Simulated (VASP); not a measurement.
The input files of a VASP run:

**INCAR**
```
SYSTEM = Tb
PREC = Accurate
ENCUT = 400
EDIFF = 1E-6
NELM = 100
ALGO = Normal
LREAL = .FALSE.
LASPH = .TRUE.
ISMEAR = -1
SIGMA = 1.5
GGA = PE
LMAXMIX = 6
LWAVE = .FALSE.
LCHARG = .FALSE.
ISIF = 2
```

KPOINTS:
```
Automatic mesh
0
Gamma
9 9 5
0 0 0
```

POSCAR:
```
Tb
1
    1.8000000000    -3.1176910000     0.0000000000
    1.8000000000     3.1176910000     0.0000000000
    0.0000000000     0.0000000000     5.6900000000
Tb
2
Direct
  0.3333330000   0.6666670000   0.2500000000
  0.6666670000   0.3333330000   0.7500000000
```

POTCAR, in this order: Tb_3 (PBE.64 set). Program: vasp_std.

The resulting files:

### standard output
```
 POSCAR found type information on POSCAR Tb
 POSCAR found :  1 types and       2 ions
 Reading from existing POTCAR
 Reading from existing POTCAR
 LDA part: xc-table for (Slater+PW92), standard interpolation
 POSCAR, INCAR and KPOINTS ok, starting setup
 WAVECAR not read
 entering main loop
       N       E                     dE             d eps       ncg     rms          rms(c)
DAV:   1     0.325595207432E+02    0.32560E+02   -0.78909E+03   936   0.102E+03
DAV:   2    -0.140297392718E+02   -0.46589E+02   -0.43853E+02  1056   0.226E+02
DAV:   3    -0.167079836174E+02   -0.26782E+01   -0.23965E+01  1264   0.293E+01
DAV:   4    -0.168115834369E+02   -0.10360E+00   -0.10126E+00  1071   0.475E+00
DAV:   5    -0.168206954611E+02   -0.91120E-02   -0.90352E-02  1335   0.772E-01    0.255E+01
DAV:   6    -0.168540232777E+02   -0.33328E-01   -0.13998E-02  1121   0.632E-01    0.152E+01
DAV:   7    -0.168727579360E+02   -0.18735E-01   -0.87865E-03  1041   0.898E-01    0.118E-01
DAV:   8    -0.168727650319E+02   -0.70959E-05   -0.74842E-04  1206   0.131E-01    0.593E-02
DAV:   9    -0.168727759777E+02   -0.10946E-04   -0.27121E-04  1061   0.713E-02    0.120E-02
DAV:  10    -0.168727794419E+02   -0.34642E-05   -0.51321E-05  1111   0.166E-02    0.406E-03
DAV:  11    -0.168727804281E+02   -0.98624E-06   -0.18764E-05   673   0.781E-03    0.174E-03
DAV:  12    -0.168727811147E+02   -0.68657E-06   -0.65656E-06   608   0.324E-03

 -----------------------------------------------------------------------------
|                                                                             |
|           W    W    AA    RRRRR   N    N  II  N    N   GGGG   !!!           |
|           W    W   A  A   R    R  NN   N  II  NN   N  G    G  !!!           |
|           W    W  A    A  R    R  N N  N  II  N N  N  G       !!!           |
|           W WW W  AAAAAA  RRRRR   N  N N  II  N  N N  G  GGG   !            |
|           WW  WW  A    A  R   R   N   NN  II  N   NN  G    G                |
|           W    W  A    A  R    R  N    N  II  N    N   GGGG   !!!           |
|                                                                             |
|     Your highest band is occupied at some k-points! Unless you are          |
|     performing a calculation for an insulator or semiconductor, without     |
|     unoccupied bands, you have included TOO FEW BANDS!! Please increase     |
|     the parameter NBANDS in file INCAR to ensure that the highest band      |
|     is unoccupied at all k-points. It is always recommended to include      |
|     a few unoccupied bands to accelerate the convergence of                 |
|     molecular-dynamics runs (even for insulators or semiconductors),        |
|     since the presence of unoccupied bands improves wavefunction            |
|     prediction and helps to suppress 'band-crossings'.                      |
|                                                                             |
 -----------------------------------------------------------------------------

   1 F= -.16872781E+02 E0= -.10863603E+02  d E =-.120184E+02
```

**OUTCAR**
```
------------------------ aborting loop because EDIFF is reached ----------------------------------------
  FORCE on cell =-STRESS in cart. coord.  units (eV):
  Direction    XX          YY          ZZ          XY          YZ          ZX
  --------------------------------------------------------------------------------------
  Total        2.8383497      2.8383489      3.8619158      0.0000000      0.0000000      0.0000000
  in kB       71.2079775     71.2079568     96.8870096      0.0000000      0.0000000      0.0000000
  external PRESSURE =      79.7676480 kB  Pullay stress =       0.0000000 kB
  volume of cell :       63.86
      direct lattice vectors                 reciprocal lattice vectors
     1.800000000 -3.117691000  0.000000000     0.277777778 -0.160375098  0.000000000
     1.800000000  3.117691000  0.000000000     0.277777778  0.160375098  0.000000000
     0.000000000  0.000000000  5.690000000     0.000000000  0.000000000  0.175746924
 POSITION                                       TOTAL-FORCE (eV/Angst)
 -----------------------------------------------------------------------------------
      1.80000      1.03923      1.42250         0.000000      0.000000      0.000000
      1.80000     -1.03923      4.26750         0.000000     -0.000000      0.000000
 -----------------------------------------------------------------------------------
    total drift:                                0.000003      0.000111     -0.000008
  FREE ENERGIE OF THE ION-ELECTRON SYSTEM (eV)
  ---------------------------------------------------
  free  energy   TOTEN  =       -16.8727811147 eV

  energy  without entropy=       -4.8544248741  energy(sigma->0) =      -10.86360299
```
(Selected blocks of OUTCAR.)

Task: From input and log, find the fault in this run and mend it.

Result: The cause: SIGMA is far too large. The run ends without an error. Against the sound run, the energy per atom (σ→0) falls by 0.872 eV/atom; the pressure rises by 7.61 GPa. To mend it, set ISMEAR = 1, set SIGMA = 0.1.

The mended run (PBE GGA, plane waves, VASP's PBE PAW potentials (set 64)) converges, and its OSZICAR ends with
```
   1 F= -.91178765E+01 E0= -.91194572E+01  d E =0.474209E-02
```

The system is Tb metal in the hcp structure. The cell was not relaxed at this level. The warning that the highest band is occupied comes from the broad smearing: the mended run has the same 13 bands and no such warning. The shifts in energy and pressure therefore also contain the effect of too few bands at the large SIGMA. The 4f electrons are frozen in the core of the lanthanide potential, so the 4f levels and their magnetism are missing.
